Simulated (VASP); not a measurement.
# Au: convergence, nudged elastic band

Au, slab, 13 atoms in the cell. RPBE, nudged elastic band; PAW potentials Au (PBE set). VASP 6.6.1.

Wanted: barrier within 0.02 eV.

Path: Au hops from a hollow site to the next hollow site of Au(100); Moving images: 3.

The series start from Cutoff ENCUT (eV): 250; k mesh: 3 × 3 × 1; SCF threshold EDIFF (eV): 1e-5; PREC: Normal; LREAL: no. Each series keeps the choices made before it, and each single choice may use up half of a tolerance. Times cover all steps of a run.

## Cutoff ENCUT (eV)

| Cutoff ENCUT (eV) | Barrier (eV) | Time (s) |
|---|---|---|
| 200 | 0.429 | 1572 |
| 250 | 0.439 | 2172 |
| 300 | 0.439 | 1590 |
| 350 (reference) | 0.437 | 2677 |

Chosen: 200, the loosest value from which every tighter one stays within half of the tolerance.

## k mesh

| k mesh | Barrier (eV) | Time (s) |
|---|---|---|
| 2 × 2 × 1 | 0.492 | 1720 |
| 3 × 3 × 1 | 0.429 | 1572 |
| 4 × 4 × 1 (reference) | 0.424 | 1311 |

Chosen: 3 × 3 × 1.

## All choices together

| Input | Barrier (eV) | Time (s) |
|---|---|---|
| chosen settings | 0.429 | 1572 |
| reference settings throughout | 0.426 | 3141 |

The chosen settings stay within the tolerance of the reference run, but the reference itself isn't shown to be converged in: SCF threshold EDIFF (eV).

## The input

INCAR.step1:
```
SYSTEM = Au
ALGO = Normal ; EDIFF = 1E-5
EDIFFG = -0.02 ; ENCUT = 200
GGA = RP ; IBRION = 2
ISIF = 2 ; ISMEAR = 1
KPAR = 3 ; LASPH = .TRUE.
LCHARG = .FALSE. ; LREAL = .FALSE.
LWAVE = .FALSE. ; NELM = 100
NSW = 100 ; POTIM = 0.5
PREC = Normal ; SIGMA = 0.1
```

INCAR.step3:
```
SYSTEM = Au
ALGO = Normal ; EDIFF = 1E-5
EDIFFG = -0.05 ; ENCUT = 200
GGA = RP ; IBRION = 1
IMAGES = 3 ; ISMEAR = 1
KPAR = 2 ; LASPH = .TRUE.
LCHARG = .FALSE. ; LREAL = .FALSE.
LWAVE = .FALSE. ; NELM = 100
NSW = 200 ; POTIM = 0.3
PREC = Normal ; SIGMA = 0.1
SPRING = -5
```

KPOINTS:
```
Automatic mesh
0
Gamma
  3 3 1
  0 0 0
```

00/POSCAR:
```
Au
1.0
    5.7558491989      0.0000000000      0.0000000000
    0.0000000000      5.7558491989      0.0000000000
    0.0000000000      0.0000000000     19.2400000000
Au
13
Selective dynamics
Direct
    0.0000000000      0.0000000000      0.3118503119  F F F
    0.5000000000      0.0000000000      0.3118503119  F F F
    0.0000000000      0.5000000000      0.3118503119  F F F
    0.5000000000      0.5000000000      0.3118503119  F F F
    0.2500000000      0.2500000000      0.4271446269  T T T
    0.7500000000      0.2500000000      0.4240583955  T T T
    0.2500000000      0.7500000000      0.4240583955  T T T
    0.7500000000      0.7500000000      0.4305583723  T T T
    0.9957029406      0.9957029406      0.5416037853  T T T
    0.5042970594      0.9957029406      0.5416037853  T T T
    0.9957029406      0.5042970594      0.5416037853  T T T
    0.5042970594      0.5042970594      0.5416037853  T T T
    0.2500000000      0.2500000000      0.6389362546  T T T
```

01/POSCAR:
```
Au
1.0
    5.7558491989      0.0000000000      0.0000000000
    0.0000000000      5.7558491989      0.0000000000
    0.0000000000      0.0000000000     19.2400000000
Au
13
Selective dynamics
Direct
    0.0000000000      0.0000000000      0.3118503119  F F F
    0.5000000000      0.0000000000      0.3118503119  F F F
    0.0000000000      0.5000000000      0.3118503119  F F F
    0.5000000000      0.5000000000      0.3118503119  F F F
    0.2498902067      0.2499959065      0.4261482220  T T T
    0.7503563202      0.2499957106      0.4247560201  T T T
    0.2496824997      0.7500173759      0.4256394125  T T T
    0.7506076032      0.7500124895      0.4286483402  T T T
    0.9999771266      0.9972435685      0.5422278882  T T T
    0.5051227250      0.9906988953      0.5395304341  T T T
    0.9999770917      0.5027563513      0.5422279597  T T T
    0.5051229215      0.5093012706      0.5395303854  T T T
    0.3744205032      0.2499777182      0.6425465386  T T T
```

02/POSCAR:
```
Au
1.0
    5.7558491989      0.0000000000      0.0000000000
    0.0000000000      5.7558491989      0.0000000000
    0.0000000000      0.0000000000     19.2400000000
Au
13
Selective dynamics
Direct
    0.0000000000      0.0000000000      0.3118503119  F F F
    0.5000000000      0.0000000000      0.3118503119  F F F
    0.0000000000      0.5000000000      0.3118503119  F F F
    0.5000000000      0.5000000000      0.3118503119  F F F
    0.2496302516      0.2500023754      0.4254608542  T T T
    0.7502886611      0.2499975049      0.4253433577  T T T
    0.2492861780      0.7499840220      0.4270043847  T T T
    0.7506354283      0.7500161955      0.4270312068  T T T
    0.9967497406      0.9967537353      0.5420387939  T T T
    0.5009004370      0.9881801454      0.5384106441  T T T
    0.9967499035      0.5032462604      0.5420387878  T T T
    0.5009002175      0.5118198499      0.5384106359  T T T
    0.5001217577      0.2499999007      0.6455600537  T T T
```

03/POSCAR:
```
Au
1.0
    5.7558491989      0.0000000000      0.0000000000
    0.0000000000      5.7558491989      0.0000000000
    0.0000000000      0.0000000000     19.2400000000
Au
13
Selective dynamics
Direct
    0.0000000000      0.0000000000      0.3118503119  F F F
    0.5000000000      0.0000000000      0.3118503119  F F F
    0.0000000000      0.5000000000      0.3118503119  F F F
    0.5000000000      0.5000000000      0.3118503119  F F F
    0.2496403074      0.2500020755      0.4247602850  T T T
    0.7501063335      0.2499981120      0.4261439017  T T T
    0.2493892511      0.7499876894      0.4286487296  T T T
    0.7503140656      0.7500170987      0.4256392372  T T T
    0.9997994566      0.9972423492      0.5422278557  T T T
    0.4949341921      0.9906986100      0.5395308083  T T T
    0.9997996095      0.5027576398      0.5422278617  T T T
    0.4949339974      0.5093013994      0.5395308019  T T T
    0.6256514301      0.2499947211      0.6425454324  T T T
```

04/POSCAR:
```
Au
1.0
    5.7558491989      0.0000000000      0.0000000000
    0.0000000000      5.7558491989      0.0000000000
    0.0000000000      0.0000000000     19.2400000000
Au
13
Selective dynamics
Direct
    0.0000000000      0.0000000000      0.3118503119  F F F
    0.5000000000      0.0000000000      0.3118503119  F F F
    0.0000000000      0.5000000000      0.3118503119  F F F
    0.5000000000      0.5000000000      0.3118503119  F F F
    0.2500000000      0.2500000000      0.4240584072  T T T
    0.7500000000      0.2500000000      0.4271444502  T T T
    0.2500000000      0.7500000000      0.4305584439  T T T
    0.7500000000      0.7500000000      0.4240584072  T T T
    1.0042969138      0.9957030862      0.5416038487  T T T
    0.4957030862      0.9957030862      0.5416038487  T T T
    1.0042969138      0.5042969138      0.5416038487  T T T
    0.4957030862      0.5042969138      0.5416038487  T T T
    0.7500000000      0.2500000000      0.6389362024  T T T
```

POSCAR.step1:
```
Au
1.0
    5.7558491989      0.0000000000      0.0000000000
    0.0000000000      5.7558491989      0.0000000000
    0.0000000000      0.0000000000     19.2400000000
Au
13
Selective dynamics
Direct
    0.0000000000      0.0000000000      0.3118503119  F F F
    0.5000000000      0.0000000000      0.3118503119  F F F
    0.0000000000      0.5000000000      0.3118503119  F F F
    0.5000000000      0.5000000000      0.3118503119  F F F
    0.2500000000      0.2500000000      0.4176195426  T T T
    0.7500000000      0.2500000000      0.4176195426  T T T
    0.2500000000      0.7500000000      0.4176195426  T T T
    0.7500000000      0.7500000000      0.4176195426  T T T
    0.0000000000      0.0000000000      0.5233887734  T T T
    0.5000000000      0.0000000000      0.5233887734  T T T
    0.0000000000      0.5000000000      0.5233887734  T T T
    0.5000000000      0.5000000000      0.5233887734  T T T
    0.2500000000      0.2500000000      0.6128734275  T T T
```

POSCAR.step2:
```
Au
1.0
    5.7558491989      0.0000000000      0.0000000000
    0.0000000000      5.7558491989      0.0000000000
    0.0000000000      0.0000000000     19.2400000000
Au
13
Selective dynamics
Direct
    0.0000000000      0.0000000000      0.3118503119  F F F
    0.5000000000      0.0000000000      0.3118503119  F F F
    0.0000000000      0.5000000000      0.3118503119  F F F
    0.5000000000      0.5000000000      0.3118503119  F F F
    0.2500000000      0.2500000000      0.4176195426  T T T
    0.7500000000      0.2500000000      0.4176195426  T T T
    0.2500000000      0.7500000000      0.4176195426  T T T
    0.7500000000      0.7500000000      0.4176195426  T T T
    0.0000000000      0.0000000000      0.5233887734  T T T
    0.5000000000      0.0000000000      0.5233887734  T T T
    0.0000000000      0.5000000000      0.5233887734  T T T
    0.5000000000      0.5000000000      0.5233887734  T T T
   -0.2500000000      0.2500000000      0.6128734275  T T T
```

Commands (each step's output is kept before the next begins):
```
cat potpaw_PBE.64/Au/POTCAR > POTCAR
cp INCAR.step1 INCAR
cp POSCAR.step1 POSCAR
mpirun -np 6 vasp_std > vasp.out
cp POSCAR.step2 POSCAR
mpirun -np 6 vasp_std > vasp.out
# 00 and 04 hold the relaxed ends; the images between are interpolated (pair-distance (IDPP))
cp INCAR.step3 INCAR
mpirun -np 6 vasp_std > vasp.out
```

Limits: the slab is thin and the surface cell small, so the value carries both errors.

The chosen input took VASP 6.6.1 1572 s on 6 cores (Intel Xeon Platinum 8259CL @ 2.50GHz (Skylake/Cascade Lake)), a shared host.
